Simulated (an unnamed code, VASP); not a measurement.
# Cross-check of RePt2 (Pt-Re-Pt stack, (100) layers) between VASP and the unnamed code, part 2 of 2

One calculation is typed for both programs; each brings its own data sets. How far apart do they land? The cell is taken from a series of runs on this material, whose earlier steps may have relaxed, scaled, displaced or heated it; both programs get it as it stands.

VASP 6.6.1 and the unnamed code.

So far: The structure; VASP: zone-centre phonons, PBE.

## (3) the unnamed code: zone-centre phonons, PBE

Level of this step: the unnamed code beside VASP: Kohn-Sham DFT, plane waves, PBE (unnamed code).

The unnamed code runs on its PAW soft_1 files.

The same cell, functional, mesh and smearing now go to the unnamed code, which takes its cutoff from its data sets.

Input file input.yaml:

```yaml
crystal:
  lattice:
    - [2.7636673179, 0.0, 0.0]
    - [0.0, 2.7636673179, 0.0]
    - [0.0, 0.0, 31.577680479]
  atoms:
    - { symbol: Pt, position: [0.0, 0.0, 0.1773496851] }
    - { symbol: Re, position: [0.5, 0.5, 0.2357494245] }
    - { symbol: Pt, position: [0.0, 0.0, 0.2941491639] }
  periodic: [true, true, false]
kpoints:
  mp_grid: { grid: [6, 6, 1] }
hamiltonian:
  xc: pbe
  pseudopotentials: { kind: paw, paw: { folder: soft_1 } }
scf:
  occupations: { method: methfessel_paxton, width: 0.2 }
output:
  eigenvalues: true
phonons:
  method: dfpt
  qmesh: [2, 2, 1]
  temperatures: { t_max: 1000, t_step: 50 }
  qpath:
    path: [[0.0, 0.0, 0.0], [0.0, 0.5, 0.0], [0.5, 0.5, 0.0], [0.0, 0.0, 0.0]]
    npoints: 10
```

The run is started by

```
> dft run input.yaml --threads 4 --pin off --max-ram 12288MiB --backend cpu --events-out ev --progress --plain --runs-dir out
```

Numbers of over 12 decimals in the logs are rounded to 6 here.

Output:

```text
Warning: crystal.symmetry: narrowed to the stabiliser of the run's FFT grids — unitary ops 16 → 8. A phonons.method: dfpt run fills in the rows of the dynamical matrix that it does not solve by its symmetry operations, which is exact only for operations that map its FFT grids onto themselves: filled in by any other, the frequencies could depend on the order in which like atoms are typed, or, by more than the grids' own error, on where the crystal sits among the grids' points. Excluded: 8 operations. The run can therefore solve more perturbations, solve them on more k-points, or both, and cost more. [rest of the remark cut]
Engine: dft, aarch64-unknown-linux-gnu
Pseudopotentials: kind: paw
Pseudopotential: Pt, paw, valence charge 18, recommended cutoff 420 eV (normal), soft_1/Pt.paw
Pseudopotential: Re, paw, valence charge 15, recommended cutoff 420 eV (normal), soft_1/Re.paw
Functional definition: PBE
  parameter kappa = 0.804
  parameter beta = 0.066725
  exchange = pbe_x(kappa = kappa, mu = beta*pi^2/3)
  correlation = pbe_c(beta = beta)
Crystal: 3 atoms, lattice volume = 241.186 Å³
Basis set: ecut = 420 eV, 4805 PW (Γ), exchange–correlation on 40×40×432 points (8 copies of the dense FFT grid, shifted against one another)
Bands: 31, of which v1, the nominal top of the filled ones, is band 26 counted from 1 (25 counted from 0)
Symmetry: 16 space group operations
k-points: 10 of 36 (irreducible under 8 space group operations)
Non-local potential: Pt, projectors of the file, l = 0: 3, l = 1: 2, l = 2: 2, l = 3: 1
Non-local potential: Re, projectors of the file, l = 0: 3, l = 1: 2, l = 2: 2, l = 3: 1
PAW form: soft (Blöchl's): semilocal exchange-correlation on the pseudo side does not see the compensation charge
PAW one-centre angular grid: Pt, 590 points (default); XC on 64 Gauss nodes
PAW one-centre angular grid: Re, 590 points (default); XC on 64 Gauss nodes
Initial density: superposition of atomic densities (neutral atoms: chi_scale 0, normalization atom)
Initial wavefunctions: pseudopotential atomic-orbital guess
Functional: x = pbe(κ = 0.804, μ = 0.219515), c = pbe(β = 0.066725)
SCF iter   1: F=—  HF=-35919.472754 eV  |F-HF|=—  |Δ(HF+E_count)|=         —  Δρ=5.34e-2  dr2=1.76e1  ethr=3.10e-3  ⟨swp⟩=14.3  Hψ=2443  notcnv=0
preconditioner: auto → LDOS  [metal: Δε(μ)=0.039 eV  Ē_g=6.300 eV  σ=0.200 eV  W_gap=0.16  n_scr=20 (ndim 8)  ℏωp=12.4 eV  f_vac=0.757  D(μ)=5.57/eV (n_scr^D=20)  β→1.0]
SCF iter   2: F=—  HF=-35918.088362 eV  |F-HF|=—  |Δ(HF+E_count)|=    1.38e0  S|Δr|=    0.00e0  Δρ=3.61e-2  dr2=2.51e0  ethr=3.10e-3  ⟨swp⟩=4.2  Hψ=932  notcnv=0  defer=4
SCF iter   3: F=—  HF=-35917.545108 eV  |F-HF|=—  |Δ(HF+E_count)|=   5.43e-1  S|Δr|=    0.00e0  Δρ=8.72e-3  dr2=3.10e-1  ethr=3.10e-3  ⟨swp⟩=3.1  Hψ=847  notcnv=0  defer=3
SCF iter   4: F=—  HF=-35917.524827 eV  |F-HF|=—  |Δ(HF+E_count)|=   2.03e-2  S|Δr|=    0.00e0  Δρ=2.06e-3  dr2=2.61e-2  ethr=6.08e-4  ⟨swp⟩=2.9  Hψ=623  notcnv=0  defer=3
SCF iter   5: F=—  HF=-35917.522454 eV  |F-HF|=—  |Δ(HF+E_count)|=   2.37e-3  S|Δr|=    0.00e0  Δρ=1.17e-3  dr2=5.33e-3  ethr=5.12e-5  ⟨swp⟩=4.1  Hψ=716  notcnv=0  defer=3
SCF iter   6: F=—  HF=-35917.522107 eV  |F-HF|=—  |Δ(HF+E_count)|=   3.47e-4  S|Δr|=    0.00e0  Δρ=3.51e-4  dr2=9.45e-4  ethr=1.05e-5  ⟨swp⟩=3.1  Hψ=600  notcnv=0  defer=3
SCF iter   7: F=—  HF=-35917.522032 eV  |F-HF|=—  |Δ(HF+E_count)|=   7.53e-5  S|Δr|=    0.00e0  Δρ=1.26e-4  dr2=3.32e-5  ethr=1.85e-6  ⟨swp⟩=2.6  Hψ=505  notcnv=0  defer=3
SCF iter   8: F=—  HF=-35917.522065 eV  |F-HF|=—  |Δ(HF+E_count)|=   3.26e-5  S|Δr|=    0.00e0  Δρ=3.77e-5  dr2=4.24e-6  ethr=6.52e-8  ⟨swp⟩=3.7  Hψ=741  notcnv=0  defer=3
SCF iter   9: F=—  HF=-35917.522045 eV  |F-HF|=—  |Δ(HF+E_count)|=   1.99e-5  S|Δr|=    0.00e0  Δρ=1.32e-5  dr2=5.00e-7  ethr=8.31e-9  ⟨swp⟩=4.0  Hψ=749  notcnv=0  defer=3
SCF iter  10: F=—  HF=-35917.522045 eV  |F-HF|=—  |Δ(HF+E_count)|=   9.77e-8  S|Δr|=    0.00e0  Δρ=4.64e-6  dr2=5.49e-8  ethr=9.79e-10  ⟨swp⟩=3.5  Hψ=633  notcnv=0  defer=3
SCF iter  11: F=—  HF=-35917.522045 eV  |F-HF|=—  |Δ(HF+E_count)|=   6.40e-8  S|Δr|=    0.00e0  Δρ=7.33e-7  dr2=2.70e-9  ethr=1.08e-10  ⟨swp⟩=3.6  Hψ=734  notcnv=0  defer=3
SCF iter  12: F=—  HF=-35917.522045 eV  |F-HF|=—  |Δ(HF+E_count)|=   8.14e-9  S|Δr|=    0.00e0  Δρ=1.84e-7  dr2=7.72e-11  ethr=5.29e-12  ⟨swp⟩=3.9  Hψ=683  notcnv=0  defer=3
SCF iter  13: F=-35917.522045 eV  HF=-35917.522045 eV  |F-HF|=5.97e-10  |Δ(HF+E_count)|=   2.88e-9  S|Δr|=    0.00e0  Δρ=4.78e-8  dr2=3.28e-12  ethr=1.00e-12  ⟨swp⟩=19.5  Hψ=2838  notcnv=0
SCF 1 converged in 13 iterations: F = -35917.522045 eV  dr2 = 3.28e-12
  greatest PAW one-centre occupation: 1.000 electrons in one spin orbital (limit 2), on the Pt atom at site 2 (counted from 0), in its partial waves of l = 0
phonons: the bands overlap, so this run is a metal and interpolates without the dipole-dipole term. If the crystal is really an insulator or semiconductor, its LO-TO splitting is missing
NSCF: frozen V_eff on 10 k-points
WARN: eigensolver did not converge (k=2): 1 band(s) unlocked after 2 eigensolves, warm-restarted (20 sweeps on the last) at ethr=2.19e-12 eV (storage-precision floor; scheduled 1.00e-12 eV) (lowest unlocked band 30, counted from 0; max residual 9.28e-4 eV among the unlocked bands, 9.28e-4 eV over every band; other slots of this pass that fall short are told together in one closing line; warning suppressed until the next SCF loop or pass starts)
WARN: eigensolver did not converge in 5 slots of this pass, the one above among them; of largest residual over every band (k=9): 1 band(s) unlocked (lowest unlocked band 30, counted from 0; max residual 1.19e-2 eV among the unlocked bands, 1.19e-2 eV over every band); of lowest unlocked band (k=2): band 30
NSCF: frozen V_eff on 16 k-points
DFPT response loops at q = (0, 0, 0) (fractional): preconditioner auto → none (partly filled bands, converged f_vac=0.756); β = 0.50; Broyden in place of MSR1
NSCF: frozen V_eff on 32 k-points
DFPT response loops at q = (0, -0.5, 0) (fractional): mixed as the last ones told, above
NSCF: frozen V_eff on 32 k-points
DFPT response loops at q = (-0.5, -0.5, 0) (fractional): mixed as the last ones told, above
SCF converged after 13 iterations
Stability not checked: this state was not tested for a lower state beside it, because cold or Methfessel-Paxton smearing, or corrected tetrahedra, fill the levels in a way that the test cannot read (fill_not_monotonic; see scf.lower_state_search)
Free energy (F): -35917.522045 eV
Harris-Foulkes:  -35917.522045 eV  (|F-HF|=5.97e-10)
Internal energy: -35917.533284 eV  (E = F + TS)
E sigma→0 (E₀):  -35917.524855 eV
Entropy (-TS):   0.011239 eV (3.746 meV/atom)
Fermi energy:    -5.257016 eV
--- Per-component energies (eV) ---
  E_band       = -1816.484042
  E_kinetic    = 1714.026122
  E_local      = -190148.578254  (includes V_loc(G=0)·N_el)
  E_nonlocal   = 488.058308
  E_hartree    = 93873.985979
  E_xc         = -819.239199
  E_vxc        = -830.098727  (∫ρ·V_xc dr)
  E_paw        = -27672.743260  (= ΣΔE_a)
  E_vpaw       = -787.865470  (= ΣTr[D̂ρ^β])
  E_aug_tail   = 0.002307  (compensation charges beyond the density's cutoff)
  E_ewald      = 86646.954714
  E_smearing   = 0.011239  (= −TS)
  E_closure    = -0.000000  (closes the sum)
  Σ components = -35917.522045   (vs F -35917.522045, Δ=0.00e0)
--- Band table (eV; the first three rows and the last of 10) ---
  k-point 0: bands = [... 22 lower, -7.3796, -6.6280, -6.5493, -6.2888, -5.0016, -3.7940, -3.7940, -3.4237, ... 1 higher]
  k-point 1: bands = [... 22 lower, -7.6797, -6.8848, -6.8306, -6.3515, -5.4817, -3.9930, -3.7529, -3.5793, ... 1 higher]
  k-point 2: bands = [... 22 lower, -7.7891, -7.5892, -7.1736, -5.5269, -5.1013, -4.2439, -3.5365, -2.2692, ... 1 higher]
  k-point 9: bands = [... 22 lower, -5.4813, -4.9192, -4.9144, -3.7252, -1.8299, -1.8299, -1.5621, 1.9489, ... 1 higher]
--- Phonons (Γ-DFPT): 6 representative perturbations + reference (Σ response iterations 30) ---
  ASR residual: 1.508e-4 → 0.000e0 eV/Å²; symmetrization residual: 6.060e-5 eV/Å²
  The last average, over the group as it would stand without the narrowing to the FFT grids, took up to 6.536e-6 eV/Å² of the zone centre's force constants
  ASR residual per site (eV/Å²): 9.80e-5 1.51e-4 1.11e-4
  Γ frequencies (cm⁻¹): 0.00 0.00 0.00 92.93 92.93 137.72 147.77 147.77 193.11
--- Phonons (arbitrary-q DFPT): 3 irreducible q on the 2×2×1 mesh ---
  q = [0.0000, 0.0000, 0.0000] (star 1, of the zone-centre solve; hermiticity 7.01e-6, symmetrization 1.29e-12, taken by the last average 3.78e-7): -0.00 -0.00 0.00 92.93 92.93 137.72 147.77 147.77 193.11
  q = [0.0000, -0.5000, 0.0000] (star 2, 9 solved perturbations on 16 of 36 k-point pairs; hermiticity 2.84e-6, symmetrization 1.83e-7, taken by the last average 3.33e-7): -70.90 73.62 85.53 105.90 112.89 133.73 147.90 161.06 169.29
  q = [-0.5000, -0.5000, 0.0000] (star 1, 6 solved perturbations in 78 linear systems a pass and spin channel, the states on 16 of 36 k-point pairs; hermiticity 3.64e-6, symmetrization 6.54e-9, taken by the last average 6.98e-7): 33.58 49.67 49.67 124.05 142.45 178.39 178.39 180.55 180.55
  sum rule: each row above includes the acoustic sum rule's correction from the zone centre's row sums; it moved no ω² by more than (0.47 cm⁻¹)²
  mesh force constants: q→R imaginary residual 1.43e-17; ASR residual 1.508e-4 → 0.000e0 eV/Å²; symmetrization residual 3.553e-15 eV/Å²
  interpolated dispersion: 31 rows × 9 modes
  density of states and harmonic sums: on the 22×22×1 q-mesh, interpolated from the force constants of a 2×2×1 supercell (no non-analytic term)
  largest difference from the sums on the solved wave vectors: F 1.97e-1 eV, S 2.61e-4 and C_V 6.37e-5 eV/K
  zero-point energy: 0.061912 eV/cell   skipped modes (ω ≤ 0): 40, of them read as no rigid motion or as one in doubt: 37 (5.083e-1 modes/cell left out, lowest -70.90 cm⁻¹)   left out of the sums: 5.72e-2 of the cell's modes: C_V's classical limit lies that fraction below 3 k_B per atom; for a crystal, a wire or a layer, F and S can be off by more, and a phonons.interpolated_qmesh denser along its periods is the remedy for the sampling
```

The job ended after 84 s (4 threads of Arm Neoverse V2, shared host; peak memory 0.92 GiB).

Reading the cycles: dr2 is the Hartree energy of the density residual (eV), the measure of convergence; HF is the Harris–Foulkes estimate of the energy, which meets the free energy F at convergence.

## (4) Differences

Known differences besides the potentials themselves: the unnamed code cuts the interaction across the vacuum, VASP repeats the sheet without a dipole correction; VASP's run holds the zone centre alone; the data sets hold 51 valence electrons in the unnamed code (on its PAW soft_1 files) and 27 in VASP; the cutoff is 420 eV in the unnamed code and 600 eV in VASP. Total energies have different zeros and are not compared.

Both answers:

```tsv
quantity	unnamed code	VASP	difference
optical mode 1 to 2 (cm⁻¹)	92.9	92.4	+0.59 %
optical mode 3 (cm⁻¹)	137.7	137.8	-0.03 %
optical mode 4 to 5 (cm⁻¹)	147.8	147.0	+0.54 %
optical mode 6 (cm⁻¹)	193.1	191.2	+1.00 %
```

Modes are paired by rising frequency, not by their patterns, so a pair may set unlike modes beside each other; they are those without the splitting of longitudinal modes. Where the cell holds vacuum, a pressure given here is an average over it and none of the material.

## (5) Results

```yaml
r_m_s_difference_of_the_optical_zone_centre_modes_each_program_s_sorted_by_frequency_zone_centre_phonons_pbe: 0.96 cm⁻¹
difference_in_optical_mode_6_zone_centre_phonons_pbe: +1.0 %
```

In words: The r.m.s. difference of the optical zone-centre modes, each program's sorted by frequency is 0.96 cm⁻¹ (zone-centre phonons, PBE). The data sets hold unlike numbers of valence electrons (51 in the unnamed code and 27 in VASP), so part of the differences may come from the potentials. Among the rows given in per cent, the largest difference of the zone-centre phonons, PBE pair is in optical mode 6, +1.0 %. How closely two codes agree says nothing of how well the functional describes the real material.

[Lines on the potential files, build, host, timing and source positions are cut from VASP's logs without a mark.]

[Logs are printed without paths, hosts, clocks, repeated set-up lines and the standing remarks that a program may print on its own settings, such as how far it seeks lower states.]

[Hosts, paths, dates, database ids (printed as entryN), source tags and the programs' standing remarks are cut or masked in the printed files.]

[VASP runs that did not converge can be left out without a line of their own.]
